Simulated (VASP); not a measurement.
# 1T-SnS2 monolayer and its bilayer, part 2 of 2

Aim: relax 1T-SnS2 monolayer, place its levels against the vacuum, then find how two sheets stack and bind.

VASP 6.6.1, plane waves and PAW; the level of theory is named at each step.

So far. Step 12 (A rigid stacking): Energy at zero smearing: -15.60151 eV.

### 13. Relaxing the bilayer

The lowest stacking relaxes at the monolayer's lattice.

Input file INCAR:

```
SYSTEM = SnS2
PREC = Normal
ENCUT = 350
EDIFF = 1E-07
NELM = 120
ISMEAR = 0
SIGMA = 0.03
LREAL = .FALSE.
ALGO = Fast
GGA = MK
AGGAC = 0
LUSE_VDW = .TRUE.
PARAM1 = 0.1234
PARAM2 = 1
LASPH = .TRUE.
NBANDS = 22
LORBIT = 11
LWAVE = .FALSE.
LCHARG = .FALSE.
KPAR = 4
IBRION = 2
NSW = 70
ISIF = 2
EDIFFG = -0.004
POTIM = 0.8
MAXMIX = 40
IDIPOL = 3
LDIPOL = .TRUE.
DIPOL = 0.5 0.5 0.5
```

Input file POSCAR:

```
SnS2
1.0
    3.6676826541      0.0000000000      0.0000000000
   -1.8338413270      3.1763063514      0.0000000000
    0.0000000000      0.0000000000     26.0507999584
Sn S
2 4
Direct
    0.0000000000      0.0000000000      0.3833932200
    0.0000000000      0.0000000000      0.6166067800
    0.3333333300      0.6666666700      0.3262855700
    0.6666666700      0.3333333300      0.4405008700
    0.3333333300      0.6666666700      0.5594991300
    0.6666666700      0.3333333300      0.6737144300
```

Input file KPOINTS:

```
Automatic mesh
0
Gamma
9 9 1
0 0 0
```

Potentials, in the order of the species: Sn and S (PBE family, release 64).

On the command line:

```sh
> mpirun -np 4 vasp_std
```

Elapsed: 8.8 min, on 4 MPI ranks of Intel Xeon 6975P-C (Granite Rapids), shared host; peak memory 1.8 GiB; 35 min of CPU time.

Relaxation path:

| step | energy less that of the first step (eV) | largest force (eV/Å) |
| --- | --- | --- |
| 1 | 0.0000 | 0.0493 |
| 2 | -0.0002 | 0.0366 |
| 3 | -0.0002 | 0.0435 |
| 4 | -0.0004 | 0.0253 |
| 5 | -0.0004 | 0.0433 |
| 6 | -0.0006 | 0.0415 |
| 7 | -0.0010 | 0.0379 |
| 8 | -0.0019 | 0.0291 |
| 9 | -0.0032 | 0.0144 |
| 10 | -0.0042 | 0.0278 |
| 11 | -0.0035 | 0.0799 |
| 12 | -0.0043 | 0.0110 |
| 13 | -0.0043 | 0.0112 |
| 14 | -0.0043 | 0.0113 |
| 15 | -0.0041 | 0.0568 |
| 16 | -0.0043 | 0.0036 |

The atoms that moved most (Å):

| atom | dx | dy | dz | length |
| --- | --- | --- | --- | --- |
| S5 | 0.000 | 0.000 | -0.092 | 0.092 |
| S4 | 0.000 | 0.000 | 0.092 | 0.092 |
| S3 | 0.000 | 0.000 | 0.091 | 0.091 |
| S6 | 0.000 | 0.000 | -0.091 | 0.091 |
| Sn2 | 0.000 | 0.000 | -0.091 | 0.091 |
| Sn1 | 0.000 | 0.000 | 0.091 | 0.091 |

The relaxed structure:

```cif
data_structure
_symmetry_space_group_name_H-M 'P 1'
_symmetry_Int_Tables_number 1
_cell_length_a 3.6677
_cell_length_b 3.6677
_cell_length_c 26.0508
_cell_angle_alpha 90.000
_cell_angle_beta 90.000
_cell_angle_gamma 120.000
_cell_volume 303.48
loop_
_atom_site_label
_atom_site_type_symbol
_atom_site_fract_x
_atom_site_fract_y
_atom_site_fract_z
_atom_site_occupancy
Sn1 Sn 0.00000 0.00000 0.38688 1
Sn2 Sn 0.00000 0.00000 0.61312 1
S3 S 0.33333 0.66667 0.32978 1
S4 S 0.66667 0.33333 0.44402 1
S5 S 0.33333 0.66667 0.55598 1
S6 S 0.66667 0.33333 0.67022 1
```

Numbers from this step:

| Quantity | Value |
| --- | --- |
| electronic steps | 183 |
| free energy (TOTEN) | -15.61 eV |
| Fermi energy | -2.080 eV |
| dipole moment | 0, 0, 0 e·Å |
| gap on the k-mesh | 1.510 eV |
| least direct gap on the k-mesh | 1.716 eV |

The run ended after 16 ionic steps, 0.004 eV below its first step, once the forces on the free atoms met EDIFFG = -0.004.

### 14. Levels and bands of the bilayer

The same static run as for one sheet shows what the neighbour does to the levels.

Edit INCAR of step 13 so:

```diff
@@ -3,3 +3,3 @@
 ENCUT = 350
-EDIFF = 1E-07
+EDIFF = 1E-06
 NELM = 120
@@ -20,8 +20,2 @@
 KPAR = 4
-IBRION = 2
-NSW = 70
-ISIF = 2
-EDIFFG = -0.004
-POTIM = 0.8
-MAXMIX = 40
 IDIPOL = 3
@@ -29 +23,4 @@
 DIPOL = 0.5 0.5 0.5
+LVHAR = .TRUE.
+LVACPOTAV = .TRUE.
+NEDOS = 1500
```

Input file POSCAR:

```
SnS2
1.0
    3.6676826541      0.0000000000      0.0000000000
   -1.8338413270      3.1763063514      0.0000000000
    0.0000000000      0.0000000000     26.0507999584
Sn S
2 4
Direct
    0.0000000000      0.0000000000      0.3868823386
    0.0000000000      0.0000000000      0.6131176614
    0.3333333300      0.6666666700      0.3297810567
    0.6666666700      0.3333333300      0.4440200554
    0.3333333300      0.6666666700      0.5559799446
    0.6666666700      0.3333333300      0.6702189433
```

KPOINTS is that of step 13.

Input file KPOINTS_OPT:

```
Line mode
14
Line-mode
Reciprocal
  0.00000000   0.00000000   0.00000000 GAMMA
  0.50000000   0.00000000   0.00000000 M

  0.50000000   0.00000000   0.00000000 M
  0.33333333   0.33333333   0.00000000 K

  0.33333333   0.33333333   0.00000000 K
  0.00000000   0.00000000   0.00000000 GAMMA
```

On the command line:

```sh
> mpirun -np 4 vasp_std
```

The job ended after 54 s (4 MPI ranks; peak memory 1.7 GiB; 3.6 min of CPU time).

This step gave:

```yaml
electronic_steps: 19
fermi_energy: -2.112 eV
least_gap_on_mesh_and_path: 1.448 eV
least_direct_gap_on_mesh_and_path: 1.677 eV
vacuum_levels: 4.61, 4.61 eV
ionisation_potentials_of_the_upper_and_lower_face: 6.849, 6.849 eV
electron_affinities_of_the_upper_and_lower_face: 5.401, 5.401 eV
```

The electronic bands at the labelled points (eV, zero at the valence-band top; v1 is the highest filled band, c1 the lowest empty one):

| point | v4 | v3 | v2 | v1 | c1 | c2 | c3 | c4 |
| --- | --- | --- | --- | --- | --- | --- | --- | --- |
| Γ | -0.17 | -0.17 | -0.10 | -0.10 | 2.12 | 2.76 | 3.80 | 3.83 |
| 0.54 of the way | -0.89 | -0.28 | -0.22 | -0.07 | 2.22 | 2.53 | 4.79 | 5.01 |
| M | -0.72 | -0.53 | -0.41 | -0.23 | 1.45 | 1.61 | 4.64 | 4.75 |
| 0.54 of the way | -1.02 | -0.81 | -0.57 | -0.35 | 2.20 | 2.36 | 5.54 | 5.77 |
| K | -1.00 | -1.00 | -0.45 | -0.45 | 2.26 | 2.78 | 5.70 | 5.70 |
| 0.46 of the way | -1.08 | -0.88 | -0.45 | -0.12 | 2.72 | 2.75 | 5.45 | 5.55 |
| Γ | -0.17 | -0.17 | -0.10 | -0.10 | 2.12 | 2.76 | 3.80 | 3.83 |

Of the projections kept (Sn, S), the largest for each band there; the rest of the weight can lie on other orbitals:

| point | v4 | v3 | v2 | v1 | c1 | c2 | c3 | c4 |
| --- | --- | --- | --- | --- | --- | --- | --- | --- |
| Γ | S 0.86 | S 0.86 | S 0.85 | S 0.85 | S 0.54 | S 0.56 | Sn 0.73 | Sn 0.74 |
| M | S 0.86 | S 0.87 | S 0.87 | S 0.87 | Sn 0.54 | Sn 0.53 | Sn 0.66 | Sn 0.55 |
| K | S 0.88 | S 0.88 | S 0.89 | S 0.89 | S 0.55 | S 0.59 | Sn 0.59 | Sn 0.59 |
| Γ | S 0.86 | S 0.86 | S 0.85 | S 0.85 | S 0.54 | S 0.56 | Sn 0.73 | Sn 0.74 |

The planar average of the electrostatic potential oscillates, so the rows of the table below give means over windows of 1 Å about each position, cut where the curve ends. Its maxima inside the range that stand out by 2 % of the span (Å: eV): 9.3: -5.32, 10.9: -5.32, 13.0: 5.88, 15.2: -5.32, 16.7: -5.32. Its minima: 8.7: -9.09, 10.1: -8.48, 11.5: -9.14, 14.5: -9.14, 16.0: -8.48, 17.4: -9.09.

Zero at the Fermi level. Planar average of the electrostatic potential against height; means over each step:

| height (Å) | planar average of the electrostatic potential (eV) |
| --- | --- |
| 0 | 6.72 |
| 1 | 6.72 |
| 2 | 6.72 |
| 3 | 6.72 |
| 4 | 6.72 |
| 5 | 6.72 |
| 6 | 6.70 |
| 7 | 6.29 |
| 8 | -0.711 |
| 9 | -7.17 |
| 10 | -7.72 |
| 11 | -6.79 |
| 12 | -2.91 |
| 13 | 5.46 |
| 14 | -2.22 |
| 15 | -6.90 |
| 16 | -7.76 |
| 17 | -7.04 |
| 18 | -1.41 |
| 19 | 6.21 |
| 20 | 6.70 |
| 21 | 6.72 |
| 22 | 6.72 |
| 23 | 6.72 |
| 24 | 6.72 |
| 25 | 6.72 |

Density of states in the PAW spheres, an atom over height of the layer and energy from the Fermi level.

Ten even steps from '_' (0.00 states/eV) to '@' (1.30 states/eV), each cell a mean:
```
____________
____....____
%%::@@@@::%%
%%::####::%%
==..----..==
--::----::--
--::::::::--
--==----==--
--==----==--
..::....::..
..::::::::..
..--::::--..
..::....::..
____________
__..____..__
..::....::..
__::____::__
__::____::__
__==____==__
__++____++__
____________
____________
```
Columns: height of the layer (Å) from 8.6 to 17.5 (not evenly spaced); rows upwards: energy from the Fermi level (eV) from -7.9 to 0.5.

The map of layer states is cut here 0.5 eV above the Fermi level, so it leaves out the states above that.

The vacuum level lies 6.85 eV above the highest filled level at the upper face; both faces agree, as the slab has next to no dipole.

The program found no field-free point at its default tolerance, but its printed level agrees with the flat part of the planar average.

### 15. Putting the energies together

This step: monolayer and bilayer, optB86b-vdW; plane waves and PAW (VASP 6.6.1).

Derived from the runs above.

Numbers from this step:

| Item | Value |
| --- | --- |
| polarisability per area of the slab or monolayer | 0.3823 Å |
| gap with spin orbit | 1.523 eV |
| binding energy | -20.19 meV/Å² |
| interlayer gap | 2.917 Å |
| bilayer gap | 1.448 eV |
| bilayer level below vacuum | 6.849 eV |
| lattice a | 3.668 Å |
| lattice b | 3.668 Å |
| thickness | 2.975 Å |
| monolayer gap | 1.521 eV |
| ionisation potential at the upper face | 6.887 eV |

VASP counts both for electrons: a positive EFIELD is a field along -c, and a positive dipole, in electrons times A, points along -c. Field, by row:

| EFIELD (eV/Å) | dipole along z of the monolayer (e Å) | energy change of the monolayer (eV) |
| --- | --- | --- |
| -0.1 | -0.03093 | -0.001559 |
| 0 | 0 | 0 |
| 0.1 | 0.03093 | -0.001559 |

Rigid sheets, 3.1 Å apart. Stackings, by row:

| stacking | energy above the lowest (meV/Å²) |
| --- | --- |
| same orientation, shift 0.00 0.00 | 0 |
| turned by 180 degrees, shift 0.33 0.67 | 0.1372 |
| same orientation, shift 0.67 0.33 | 0.9429 |
| same orientation, shift 0.33 0.67 | 15.04 |
| turned by 180 degrees, shift 0.00 0.00 | 16.11 |

The polarisability is the slope of the dipole against the field, as a volume for each unit of area.

### 16. Outcome

| Quantity | Value |
| --- | --- |
| lattice a | 3.67 Å |
| monolayer gap | 1.52 eV |
| gap with spin orbit | 1.52 eV |
| binding energy | -20.2 meV/Å² |
| interlayer gap | 2.92 Å |
| bilayer gap | 1.45 eV |
| polarisability per area of the slab or monolayer | 0.382 Å |

What this shows: The monolayer relaxes to a = 3.668 Å and has a gap of 1.52 eV. The ionisation potential is 6.89 eV at both faces. Of 5 rigid stackings the lowest has the upper sheet in the same orientation and shifted by (0.00, 0.00) in cell vectors, and the highest lies 16.1 meV/Å² above it. Relaxed, the sheets lie 2.92 Å apart and bind by 20.2 meV/Å². The next stacking lies close, and only the lowest was relaxed, so the order could change. The second sheet narrows the gap, to 1.45 eV. All runs are without spin polarisation. The bilayer keeps the monolayer's lattice, and only high-symmetry stackings were tried. Semilocal gaps are too small. Levels against the vacuum, binding and the bilayer's gap are without spin-orbit coupling.

[Lines on the potential files, build, host, timing and source positions are cut from VASP's logs without a mark.]

[Logs are printed without paths, hosts, clocks, repeated set-up lines and the standing remarks that a program may print on its own settings, such as how far it seeks lower states.]

[Hosts, paths, dates, database ids (printed as entryN), source tags and the programs' standing remarks are cut or masked in the printed files.]

[Runs that stopped without an error message from VASP are left out.]

[In band tables of VASP the shares of atoms and orbitals are scaled to a sum of 1 inside the atoms' spheres.]
